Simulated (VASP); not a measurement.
# Si: single point with PBE

Si:

```
CELL_PARAMETERS angstrom
7.71905 -0.04436 0.00137
-0.04436 7.78227 0.26479
0.00137 0.26479 7.52763
ATOMIC_POSITIONS crystal
Si 0.82053 0.85869 0.16125
Si 0.08607 0.46790 0.82206
Si 0.24286 0.81926 0.75050
Si 0.35970 0.89272 0.10345
Si 0.97879 0.69263 0.62758
Si 0.34916 0.62054 0.01940
Si 0.44157 0.10305 0.71142
Si 0.76881 0.26279 0.06754
Si 0.23514 0.75387 0.38257
Si 0.69003 0.62228 0.57036
Si 0.57571 0.67511 0.24703
Si 0.96206 0.39093 0.54414
Si 0.33537 0.53424 0.70636
Si 0.48756 0.30785 0.00690
Si 0.08259 0.02757 0.07506
Si 0.09061 0.13028 0.74835
Si 0.75160 0.55332 0.94041
Si 0.19012 0.41694 0.32437
Si 0.78745 0.06521 0.84442
Si 0.76357 0.08547 0.42156
Si 0.55733 0.83435 0.82546
Si 0.42406 0.19563 0.32601
Si 0.11331 0.12483 0.37818
Si 0.63960 0.31615 0.69527
```

```yaml
Program: VASP 6.6.1
Task: single point
Functional: PBE
Potentials_or_basis: VASP PAW PBE potentials, release 64 (Si)
Cutoff: 520 eV
k_mesh: 1 × 1 × 1, shifted
Occupations: fermi-dirac, width 0.1551 eV
Spin: no spin polarisation
Dipole_correction: no
Further_INCAR_settings: LREAL = Auto; ALGO = Normal; EDIFF = 1e-06; NBANDS = 66; ISYM = 0
```

- Pressure: -1.6 GPa
- Largest force: 3.575 eV/Å

Forces in eV/Å, atoms in the order of the input:
```
Si   0.303  0.173 -0.380
Si  -2.157 -1.276  2.382
Si  -0.920  0.991 -0.282
Si   0.440  1.613  0.091
Si   0.169  0.607 -0.543
Si   0.059 -2.102 -0.469
Si  -1.738 -0.098  0.138
Si   1.539 -0.131  1.047
Si  -0.574 -0.399  0.660
Si  -1.114  0.059  0.419
Si   0.637 -0.336  0.434
Si  -0.733 -0.741 -0.892
Si   3.219 -0.395 -1.503
Si  -1.923  0.056 -0.146
Si  -0.438  0.207 -0.104
Si   0.056 -0.139  0.107
Si   0.323  0.337 -0.032
Si   0.531  1.341 -0.283
Si   0.527 -0.815  0.317
Si   0.451  0.422 -0.691
Si   0.984 -0.876  0.195
Si   0.463  0.187 -0.020
Si  -0.724 -0.951  0.412
Si   0.619  2.268 -0.858
```

Stress tensor (GPa, compression positive):
```
 1.98 -0.73 -0.59
-0.73 -1.28  0.65
-0.59  0.65 -5.36
```

Levels at points of the mesh, in eV from the Fermi level:
```
           k point  band 45  band 46  band 47  band 48  band 49  band 50  band 51  band 52
(0.25, 0.25, 0.25)    -0.70    -0.36    -0.23    -0.11     0.11     0.22     0.45     0.56
```

Wall time 110 s on 1 thread of Intel Xeon 8259CL, on a shared host, peak memory 0.41 GiB.

Caveat: the k points lie up to 0.84 Å⁻¹ apart; the atoms stand as in a frame of molecular dynamics.
